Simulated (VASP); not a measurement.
```
EuS
1.0
    0.00000     2.94123     2.94123
    2.94123     0.00000     2.94123
    2.94123     2.94123     0.00000
Eu S
1 1
Direct
  0.99884   0.00447   0.99761
  0.50116   0.49553   0.50239
```

Method: PBEsol GGA, VASP's PBE PAW potentials (set 64) (plane waves; VASP 6.6.1). Run with 300 eV cut-off, 7×7×7 Γ-centred mesh, Gaussian smearing of 0.14 eV, potentials Eu S.

At this cut-off the stress carries a Pulay error, which pulls relaxed volumes low. The run has a spin-polarised start. Other spin orders were not tried in this run.

### Question
Predict the cell moment, energy per atom (σ→0), pressure, band gap (on the k-mesh) with the smallest direct gap where there is one.

### Answer

| Quantity | Value |
|---|---|
| band gap (on the k-mesh) | none (metal, semimetal or under 0.01 eV) |
| cell moment | 6.96 μB |
| energy per atom (σ→0) | -10239 meV/atom |
| pressure | -58.1 kbar |

### Question
Give the moment on each site (PAW-sphere projection).

### Answer

```csv
site,moment (μB)
Eu1,6.58
S2,-0.08
```

The structure comes from a computed database's EuS entry; how it stands against other phases isn't given here. The cell was not relaxed at this level, atoms are displaced from their ideal sites.
